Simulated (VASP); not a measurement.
A periodic (110) film of AlP (zinc blende), modelled as strained bulk without vacuum, under uniaxial in-plane strain along [001]. The other in-plane axis is held fixed, normal axis and ions relaxed with PBEsol. Gaps from PBEsol in VASP (PAW), over mesh and path in the film cell's folded zone.

```tsv
strain (%)	gap (eV)
-1	1.313
+1	1.422
```

Task: Take the line through the two rows and predict the gap at +2 %.

Result: The slope is 0.054 eV per cent, which gives 1.367 + (0.054)(+2) = 1.48 eV. The run gave 1.38 eV, -0.10 eV from the line, so the dependence isn't linear over this range; another valley or band may have taken over.

The compound is AlP in the zinc blende structure.
